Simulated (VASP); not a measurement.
# Cd4TeSe3 in VASP: single point with PBE

Aim: the single point of Cd4TeSe3 with PBE.

Everything below comes from runs of VASP 6.6.1. Logs are shortened: lines on timing, memory, paths and dates and some standing lists are left out, and cuts for length are marked.

### Step 1. The cell of the first run

The cell holds an amorphous packing of atoms, 24 atoms: a = 9.225 Å, b = 8.988 Å, c = 8.916 Å, α = 91.18°, β = 89.74°, γ = 89.62°.

### Step 2. Single point, PBE

Contents of INCAR:

```
ALGO = Normal
EDIFF = 1E-6
ENCUT = 520
GGA = PE
ISIF = 2
ISMEAR = 0
LASPH = True
LCHARG = True
LELF = True
LREAL = Auto
LVHAR = True
LWAVE = False
NBANDS = 126
NELM = 100
PREC = Accurate
SIGMA = 0.1
```

Contents of KPOINTS:

```
k-points
0
Gamma
  2 2 3
```

Contents of POSCAR:

```
Cd4TeSe3
1.0
    9.2246270000      0.0302320000      0.0183450000
    0.0296350000      8.9871980000     -0.0913260000
    0.0237570000     -0.0928990000      8.9155650000
Cd Te Se
12 3 9
Direct
    0.4712981368      0.0456010462      0.0442217353
    0.9542302821      0.6222176111      0.9532688989
    0.5543800052      0.7182057067      0.6872497013
    0.0805931321      0.1260568527      0.8259421224
    0.2100608024      0.7258454348      0.7582028915
    0.9750213887      0.9646225585      0.0632889313
    0.8280331376      0.0178919115      0.4852115141
    0.9154626092      0.3461068906      0.3920938838
    0.4270165471      0.3998826116      0.4351693860
    0.7009028145      0.3963170782      0.0046663957
    0.6770833884      0.1831182287      0.2516647810
    0.1448122758      0.1005684685      0.4738912421
    0.4923147288      0.7119876283      0.3775525383
    0.4314839616      0.4621977796      0.8881924906
    0.1629350121      0.5731655603      0.4987461642
    0.7345946396      0.5886219492      0.2569891834
    0.9915534219      0.3661364896      0.0915221066
    0.2872315494      0.8064776678      0.0170160858
    0.3127023377      0.2069234059      0.2591281661
    0.0100559911      0.8589048855      0.3313234389
    0.9272355325      0.4991669079      0.6692219479
    0.3725944830      0.1903818599      0.7829810016
    0.7215531806      0.0607543358      0.7496735634
    0.7202318052      0.8429025648      0.9049367241
```

Potentials or basis: VASP PAW PBE potentials, release 64 (Cd, Te, Se).

The run is started by

```bash
cat potpaw_PBE.64/Cd/POTCAR potpaw_PBE.64/Te/POTCAR potpaw_PBE.64/Se/POTCAR > POTCAR
mpirun -np 1 vasp_std > vasp.out
```

OUTCAR:

```text
EDIFF = 1E-6
   ENCUT = 520
   GGA = PE
   ISIF = 2
   ISMEAR = 0
   LASPH = True
   LREAL = Auto
   NELM = 100
   PREC = Accurate

 ion  position               nearest neighbor table
   1  0.471  0.046  0.044-  18 2.76  19 2.78  22 2.84  11 2.92  24 3.16
   2  0.954  0.622  0.953-  17 2.65  21 2.76  24 2.96   5 3.09  10 3.14   6 3.22
   3  0.554  0.718  0.687-  24 2.71  13 2.82  14 3.16   5 3.24
   4  0.081  0.126  0.826-   6 2.77  22 2.79  12 3.19  17 3.27
   5  0.210  0.726  0.758-  18 2.51  15 2.70   2 3.09   3 3.24  14 3.35
   6  0.975  0.965  0.063-  20 2.61   4 2.77  24 2.95   2 3.22  18 3.22  11 3.74
   7  0.828  0.018  0.485-  23 2.57  20 2.57  11 2.93  12 3.02   8 3.19
   8  0.915  0.346  0.392-  17 2.78  21 2.81  11 2.92  16 3.01  12 3.15   7 3.19  15 3.21
   9  0.427  0.400  0.435-  19 2.55  13 2.93  15 2.93  11 3.40  12 3.78
  10  0.701  0.396  0.005-  14 2.76  17 2.81  16 2.83  11 2.96   2 3.14
  11  0.677  0.183  0.252-   1 2.92   8 2.92   7 2.93  10 2.96   9 3.40   6 3.74
  12  0.145  0.101  0.474-  19 2.65  20 2.80   7 3.02   8 3.15   4 3.19   9 3.78
  13  0.492  0.712  0.378-  16 2.70   3 2.82   9 2.93  15 3.47
  14  0.431  0.462  0.888-  22 2.66  10 2.76   3 3.16   5 3.35
  15  0.163  0.573  0.499-   5 2.70  21 2.74   9 2.93   8 3.21  13 3.47
  16  0.735  0.589  0.257-  13 2.70  10 2.83   8 3.01
  17  0.992  0.366  0.092-   2 2.65   8 2.78  10 2.81   4 3.27
  18  0.287  0.806  0.017-   5 2.51   1 2.76   6 3.22
  19  0.313  0.207  0.259-   9 2.55  12 2.65   1 2.78
  20  0.010  0.859  0.331-   7 2.57   6 2.61  12 2.80
  21  0.927  0.499  0.669-  15 2.74   2 2.76   8 2.81
  22  0.373  0.190  0.783-  14 2.66   4 2.79   1 2.84
  23  0.722  0.061  0.750-  24 2.42   7 2.57
  24  0.720  0.843  0.905-  23 2.42   3 2.71   6 2.95   2 2.96   1 3.16

  LATTYP: Found a triclinic cell.
 ALAT       =    15.6179442287
 B/A-ratio  =     0.5906471842
 C/A-ratio  =     0.5708869557
 COS(alpha) =     0.0046189137
 COS(beta)  =     0.5617773267
 COS(gamma) =     0.5970558013

  Lattice vectors:

 A1 = (  -9.2780190000,  -8.9245310000,  -8.8425840000)
 A2 = (  -9.2246270000,  -0.0302320000,  -0.0183450000)
 A3 = (  -0.0237570000,   0.0928990000,  -8.9155650000)

Analysis of symmetry for initial positions (statically):
=====================================================================
 Subroutine PRICEL returns:
 Original cell was already a primitive cell.

 Routine SETGRP: Setting up the symmetry group for a
 triclinic supercell.

 Subroutine GETGRP returns: Found  1 space group operations
 (whereof  1 operations were pure point group operations)
 out of a pool of  2 trial point group operations.

The static configuration has the point symmetry C_1 .

Analysis of symmetry for dynamics (positions and initial velocities):
=====================================================================
 Subroutine PRICEL returns:
 Original cell was already a primitive cell.

 Routine SETGRP: Setting up the symmetry group for a
 triclinic supercell.

 Subroutine GETGRP returns: Found  1 space group operations
 (whereof  1 operations were pure point group operations)
 out of a pool of  2 trial point group operations.

The dynamic configuration has the point symmetry C_1 .

 Subroutine INISYM returns: Found  1 space group operations
 (whereof  1 operations are pure point group operations),
 and found     1 'primitive' translations

----------------------------------------------------------------------------------------

                                     Primitive cell

  volume of cell :     739.0417

  direct lattice vectors                    reciprocal lattice vectors
     9.224627000  0.030232000  0.018345000     0.108407230 -0.000360443 -0.000292625
     0.029635000  8.987198000 -0.091326000    -0.000367015  0.111282389  0.001160526
     0.023757000 -0.092899000  8.915565000    -0.000226822  0.001140655  0.112175881

  length of vectors
     9.224694781  8.987710863  8.916080635     0.108408225  0.111289045  0.112181909

  position of ions in fractional coordinates (direct lattice)
     0.471298137  0.045601046  0.044221735
     0.954230282  0.622217611  0.953268899
     0.554380005  0.718205707  0.687249701
     0.080593132  0.126056853  0.825942122
     0.210060802  0.725845435  0.758202891
     0.975021389  0.964622558  0.063288931
[... 16 lines left out ...]
     0.721553181  0.060754336  0.749673563
     0.720231805  0.842902565  0.904936724

  ion indices of the primitive-cell ions
   primitive index   ion index
                 1           1
                 2           2
                 3           3
                 4           4
                 5           5
                 6           6
[... 16 lines left out ...]
                23          23
                24          24

----------------------------------------------------------------------------------------

 KPOINTS: k-points

Automatic generation of k-mesh.
 Grid dimensions read from file:
 generate k-points for:    2    2    3

 Generating k-lattice:

  Cartesian coordinates                     Fractional coordinates (reciprocal lattice)
     0.054203615 -0.000180221 -0.000146312     0.500000000 -0.000000000  0.000000000
    -0.000183508  0.055641194  0.000580263     0.000000000  0.500000000  0.000000000
    -0.000075607  0.000380218  0.037391960    -0.000000000  0.000000000  0.333333333

  Length of vectors
     0.054204112  0.055644523  0.037393970

  Shift w.r.t. Gamma in fractional coordinates (k-lattice)
     0.000000000  0.000000000  0.000000000

 Subroutine IBZKPT returns following result:
 ===========================================

 Found      8 irreducible k-points:

 Following reciprocal coordinates:
            Coordinates               Weight
  0.000000  0.000000  0.000000      1.000000
  0.500000  0.000000  0.000000      1.000000
  0.000000  0.500000 -0.000000      1.000000
  0.500000  0.500000 -0.000000      1.000000
  0.000000 -0.000000  0.333333      2.000000
  0.500000  0.000000  0.333333      2.000000
 -0.000000  0.500000  0.333333      2.000000
  0.500000  0.500000  0.333333      2.000000
   k-points           NKPTS =      8   k-points in BZ     NKDIM =      8   number of bands    NBANDS=    126
   number of dos      NEDOS =    301   number of ions     NIONS =     24
   total plane-waves  NPLWV = 343000
   dimension x,y,z NGX =    70 NGY =   70 NGZ =   70
   dimension x,y,z NGXF=   140 NGYF=  140 NGZF=  140
   ions per type =              12   3   9
   NGX,Y,Z   is equivalent  to a cutoff of  12.62, 12.95, 13.05 a.u.
   NGXF,Y,Z  is equivalent  to a cutoff of  25.23, 25.90, 26.10 a.u.
 SYSTEM =  unknown system
   PREC   = accura    normal or accurate (medium, high low for compatibility)
   ISTART =      0    job   : 0-new  1-cont  2-samecut
   ICHARG =      2    charge: 1-file 2-atom 10-const
   ISPIN  =      1    spin polarized calculation?
   LNONCOLLINEAR =      F non collinear calculations
   LSORBIT =      F    spin-orbit coupling
   LASPH  =      T    aspherical Exc in radial PAW
   ENCUT  =  520.0 eV  38.22 Ry    6.18 a.u.  17.15 16.71 16.58*2*pi/ulx,y,z
   NELM   =    100;   NELMIN=  2; NELMDL= -5     # of ELM steps
   EDIFF  = 0.1E-05   stopping-criterion for ELM
   LREAL  =      T    real-space projection
   EDIFFG = 0.1E-04   stopping-criterion for IOM
   NSW    =      0    number of steps for IOM
   IBRION =     -1    ionic relax: 0-MD 1-quasi-New 2-CG
   NFREE  =      0    steps in history (QN), initial steepest desc. (CG)
   ISIF   =      2    stress and relaxation
   ISYM   =      2    0-nonsym 1-usesym 2-fastsym
   POTIM  = 0.5000    time-step for ionic-motion
   TEBEG  =    0.0;   TEEND  =   0.0 temperature during run
   PSTRESS=    0.0 pullay stress
   NELECT =     216.0000    total number of electrons
   NUPDOWN=      -1.0000    fix difference up-down
   EMIN   =  10.00;   EMAX   =-10.00  energy-range for DOS
   EFERMI =   0.00;   METHOD = LEGACY
   ISMEAR =     0;   SIGMA  =   0.10  broadening in eV -4-tet -1-fermi 0-gaus
   EFERMI_NEDOS =   21; number of points for ismear=-14 and -15
   IALGO  =     38    algorithm
   IMIX   =      4    mixing-type and parameters
     AMIX     =   0.40;   BMIX     =  1.00
     AMIX_MAG =   1.60;   BMIX_MAG =  1.00
  volume/ion in A,a.u.               =      30.79       207.80
  Fermi-wavevector in a.u.,A,eV,Ry     =   1.086433  2.053061 16.059466  1.180337
  Thomas-Fermi vector in A             =   2.222570
   LORBIT       =      0    0 simple, 1 ext, 2 COOP (PROOUT), +10 PAW based schemes
   GGA     = PE    functional components
   LHFCALC =     F    Hartree Fock is set to
   AEXX    =    0.0000 exact exchange contribution
   IVDW    =     0    specifies the selected vdW correction
   LEPSILON=     F    determine dielectric tensor
   LRPA    =     F    only Hartree local field effects (RPA)
 non-spin polarized calculation
 Gauss-broadening in eV      SIGMA  =   0.10
  energy-cutoff  :      520.00
  volume of cell :      739.04
 maximum number of plane-waves:     19934
 NGX is ok and might be reduce to    70
   NGX = 35   NGY = 33   NGZ = 33

 number of electron     216.0000005 magnetization

 Free energy of the ion-electron system (eV)
  ---------------------------------------------------
  ext. energy  EPLUGINS =         0.00000000
  ---------------------------------------------------
  free energy    TOTEN  =       -50.80119402 eV

  energy without entropy =      -50.76241693  energy(sigma->0) =      -50.78180548

 E-fermi :   2.0246     XC(G=0):  -8.7740

 val. band max:        1.9972305798   @ k =  -0.0000   0.5000   0.3333
 cond. band min:       2.0621793231   @ k =   0.5000   0.0000   0.3333
 fundamental gap:      0.0649487434
 Fermi energy:         2.0246073333

 k-point     1 :       0.0000    0.0000    0.0000
  band No.  band energies     occupation
      1     -12.5335      2.00000
      2     -11.4075      2.00000
      3     -11.2669      2.00000
      4     -11.1564      2.00000
      5     -10.8359      2.00000
      6     -10.7969      2.00000
[... 112 lines left out ...]
    119       3.8186      0.00000
    120       4.1120      0.00000

 k-point     2 :       0.5000    0.0000    0.0000
  band No.  band energies     occupation
      1     -12.5317      2.00000
      2     -11.3284      2.00000
      3     -11.3027      2.00000
      4     -11.2134      2.00000
      5     -10.8632      2.00000
      6     -10.7944      2.00000
[... 734 lines left out ...]
      3     -11.2788      2.00000
      4     -11.2330      2.00000
      5     -10.8873      2.00000
      6     -10.7840      2.00000
[... 112 lines left out ...]
    119       3.9877      0.00000
    120       4.1837      0.00000
 [bands above 120 left out]

------------------------ aborting loop because EDIFF is reached ----------------------------------------

  FORCE on cell =-STRESS in cart. coord.  units (eV):
  Direction    XX          YY          ZZ          XY          YZ          ZX
  --------------------------------------------------------------------------------------
  -------------------------------------------------------------------------------------
  Total        1.7749644      1.4783991      1.1230568      0.0787175      1.0808869      0.2564422
  in kB        3.8479666      3.2050390      2.4346882      0.1706526      2.3432677      0.5559442
  external PRESSURE =       3.1625646 kB  Pullay stress =       0.0000000 kB

 VOLUME and BASIS-vectors are now :
 -----------------------------------------------------------------------------
  energy-cutoff  :      520.00
  volume of cell :      739.04
      direct lattice vectors                 reciprocal lattice vectors
     9.224627000  0.030232000  0.018345000     0.108407230 -0.000360443 -0.000292625
     0.029635000  8.987198000 -0.091326000    -0.000367015  0.111282389  0.001160526
     0.023757000 -0.092899000  8.915565000    -0.000226822  0.001140655  0.112175881

 POSITION                                       TOTAL-FORCE (eV/Angst)
 -----------------------------------------------------------------------------------
      4.34995      0.41997      0.39874        -0.066715     -0.035812     -0.205362
      8.84350      5.53228      8.45961         0.130095      0.233531      0.183741
      5.15156      6.40757      6.07180         0.223008     -0.350220      0.209507
      0.76680      1.05861      7.35371        -0.087799      0.229433     -0.204758
      1.97726      6.45923      6.69737         0.068249      0.262724     -0.031518
      9.02430      8.69285      0.49405         0.299271      0.135060      0.046259
[... 16 lines left out ...]
      6.67567      0.49818      6.69145         0.100790      0.110354      0.033397
      6.69035      7.51304      8.00426        -0.176854      0.047130      0.067799
 -----------------------------------------------------------------------------------
    total drift:                               -0.008593     -0.006335     -0.015601

  FREE ENERGIE OF THE ION-ELECTRON SYSTEM (eV)
  ---------------------------------------------------
  free  energy   TOTEN  =       -50.8011940225 eV

  energy  without entropy=      -50.7624169313  energy(sigma->0) =      -50.78180548
```

Wall time 13 min (1 thread of Intel Xeon Platinum 8559C (Emerald Rapids), shared host); peak memory 0.95 GiB.

Results:

| Item | Value |
| --- | --- |
| Free energy | -50.8012 eV |
| Pressure | 0.3 GPa |
| Largest force | 0.516 eV/Å |
| Band gap on the k mesh | zero (band 108 reaches 2.17 eV, above the bottom of band 109 at 2.00 eV) |

Forces in eV/Å, atoms in the order of the input:
```
Cd  -0.067 -0.036 -0.205
Cd   0.130  0.234  0.184
Cd   0.223 -0.350  0.210
Cd  -0.088  0.229 -0.205
Cd   0.068  0.263 -0.032
Cd   0.299  0.135  0.046
Cd  -0.075  0.214 -0.082
Cd  -0.249 -0.072  0.076
Cd  -0.049  0.115  0.150
Cd   0.322 -0.258  0.278
Cd  -0.151 -0.262 -0.040
Cd   0.047 -0.013  0.122
Te   0.196 -0.071  0.027
Te  -0.145 -0.032 -0.223
Te  -0.148 -0.122  0.149
Se  -0.089 -0.151 -0.081
Se  -0.345 -0.204 -0.326
Se   0.069  0.041  0.203
Se   0.076 -0.117  0.041
Se  -0.062 -0.025  0.035
Se   0.172  0.014 -0.178
Se  -0.060  0.310 -0.249
Se   0.101  0.110  0.033
Se  -0.177  0.047  0.068
```

Caveat: spin-orbit coupling is left out, which moves the levels of the heavy elements.
